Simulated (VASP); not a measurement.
All values below come from TPSS meta-GGA, VASP's PBE PAW potentials (set 64) (plane waves; VASP 6.6.1).

VASP input:

POSCAR:
```
Ag atom
1
   12.0000000000     0.0000000000     0.0000000000
    0.0000000000    12.5000000000     0.0000000000
    0.0000000000     0.0000000000    13.0000000000
Ag
1
Direct
  0.0000000000   0.0000000000   0.0000000000
```

### KPOINTS
```
Automatic mesh
0
Gamma
1 1 1
0 0 0
```

### INCAR
```
! general
SYSTEM =Ag atom
PREC   =Normal
ENCUT  =520
LREAL  =.FALSE.   ! projection in real space or not
LASPH  =.TRUE.   ! aspherical one-centre terms
ISYM   =0

! electronic loop
EDIFF  =1E-6   ! SCF stop (eV)
NELM   =200   ! most electronic steps
ALGO   =All   ! all-band CG
LMAXMIX=4   ! l cut-off of mixed one-centre charges
LMIXTAU=.TRUE.

! smearing
ISMEAR =0
SIGMA  =0.01   ! width (eV)

! functional
METAGGA=TPSS

! spin
ISPIN  =2   ! spin-polarised
MAGMOM =1
NUPDOWN=1

! output
LWAVE  =.FALSE.
LCHARG =.FALSE.
LORBIT =10
```

POTCAR, in this order: Ag (PBE.64 set). Program: vasp_gam. Read from the step before: WAVECAR.

The resulting files:

OUTCAR:
```
 ion  position               nearest neighbor table
   1  0.000  0.000  0.000-
 Subroutine IBZKPT returns following result:
 Found      1 irreducible k-points:

 Following reciprocal coordinates:
            Coordinates               Weight
  0.000000  0.000000  0.000000      1.000000
   k-points           NKPTS =      1   k-points in BZ     NKDIM =      1   number of bands    NBANDS=     10
   number of dos      NEDOS =    301   number of ions     NIONS =      1
   total plane-waves  NPLWV = 392000
   dimension x,y,z NGX =    70 NGY =   70 NGZ =   80
   dimension x,y,z NGXF=   140 NGYF=  140 NGZF=  160
   ions per type =               1
   PREC   = normal    normal or accurate (medium, high low for compatibility)
   ISTART =      1    job   : 0-new  1-cont  2-samecut
   ICHARG =      0    charge: 1-file 2-atom 10-const
   ISPIN  =      2    spin polarized calculation?
   LNONCOLLINEAR =      F non collinear calculations
   LSORBIT =      F    spin-orbit coupling
   INIWAV =      1    electr: 0-lowe 1-rand  2-diag
   ENCUT  =  520.0 eV  38.22 Ry    6.18 a.u.  22.31 23.24 24.17*2*pi/ulx,y,z
   NELM   =    200;   NELMIN=  2; NELMDL=  0     # of ELM steps
   EDIFF  = 0.1E-05   stopping-criterion for ELM
   LREAL  =      F    real-space projection
...
```

OSZICAR:
```
       N       E                     dE             d eps       ncg     rms           ort
SDA:   1    -0.837911607376E+01   -0.83791E+01    0.00000E+00    10   0.161E-01   0.000E+00
CGA:   2    -0.838469202342E+01   -0.55759E-02   -0.56031E-02    10   0.928E-02  -0.186E-03
CGA:   3    -0.838658033323E+01   -0.18883E-02   -0.18890E-02    10   0.460E-03   0.877E-04
CGA:   4    -0.838674340626E+01   -0.16307E-03   -0.16309E-03    10   0.437E-04   0.218E-05
SDA:   5    -0.838675746902E+01   -0.14063E-04   -0.15963E-04    10   0.233E-04  -0.125E-04
CGA:   6    -0.838676007128E+01   -0.26023E-05   -0.30863E-05    10   0.214E-05   0.446E-05
SDA:   7    -0.838676044360E+01   -0.37232E-06   -0.43424E-06    10   0.125E-05   0.103E-05
SDA:   8    -0.838676146820E+01   -0.10246E-05   -0.10249E-05    10   0.247E-05  -0.466E-06
SDA:   9    -0.838676153831E+01   -0.70117E-07   -0.24207E-06    10   0.502E-06   0.105E-05
   1 F= -.83867615E+01 E0= -.83867615E+01  d E =-.809003E-15  mag=     1.0000
```

### OUTCAR
```
------------------------ aborting loop because EDIFF is reached ----------------------------------------
  FORCE on cell =-STRESS in cart. coord.  units (eV):
  Direction    XX          YY          ZZ          XY          YZ          ZX
  --------------------------------------------------------------------------------------
  Total       -0.0115107     -0.0077130     -0.0095539      0.0000000     -0.0000000      0.0000001
  in kB       -0.0094576     -0.0063372     -0.0078498      0.0000000     -0.0000000      0.0000001
  external PRESSURE =      -0.0078815 kB  Pullay stress =       0.0000000 kB
  volume of cell :     1950.00
      direct lattice vectors                 reciprocal lattice vectors
    12.000000000  0.000000000  0.000000000     0.083333333  0.000000000  0.000000000
     0.000000000 12.500000000  0.000000000     0.000000000  0.080000000  0.000000000
     0.000000000  0.000000000 13.000000000     0.000000000  0.000000000  0.076923077
 POSITION                                       TOTAL-FORCE (eV/Angst)
 -----------------------------------------------------------------------------------
      0.00000      0.00000      0.00000        -0.000000      0.000000     -0.000000
 -----------------------------------------------------------------------------------
    total drift:                               -0.000000      0.000000     -0.000000
  FREE ENERGIE OF THE ION-ELECTRON SYSTEM (eV)
  ---------------------------------------------------
  free  energy   TOTEN  =        -8.3867615383 eV

  energy  without entropy=       -8.3867615383  energy(sigma->0) =       -8.38676154

 total charge

# of ion       s       p       d       tot
------------------------------------------
    1        0.371   0.000   9.331   9.702

 magnetization (x)

# of ion       s       p       d       tot
------------------------------------------
    1        0.371   0.000  -0.031   0.340
```
(Selected blocks of OUTCAR.)

**OUTCAR**
```
 val. band max:       -4.5217184049   @ k =   0.0000   0.0000   0.0000

 cond. band min:      -3.6139598337   @ k =   0.0000   0.0000   0.0000


 Fermi energy:        -4.4710135841

 spin component 1

 k-point     1 :       0.0000    0.0000    0.0000
  band No.  band energies     occupation
      1      -7.3212      1.00000
      2      -7.3212      1.00000
      3      -7.3211      1.00000
      4      -7.3211      1.00000
      5      -7.3211      1.00000
      6      -4.5217      1.00000
      7      -0.6942      0.00000
      8      -0.6865      0.00000
      9      -0.6764      0.00000
     10      -0.1649      0.00000

 Fermi energy:        -7.0375979675

 spin component 2

 k-point     1 :       0.0000    0.0000    0.0000
  band No.  band energies     occupation
      1      -7.0974      1.00000
      2      -7.0974      1.00000
      3      -7.0974      1.00000
      4      -7.0974      1.00000
      5      -7.0974      1.00000
      6      -3.6140      0.00000
      7      -0.0484      0.00000
      8      -0.0355      0.00000
      9      -0.0214      0.00000
     10       0.1226      0.00000
```

The occupations are those of silver's ground state, 4d10 5s1: a full d shell and one unpaired s electron.

The cell is a free atom in a box.
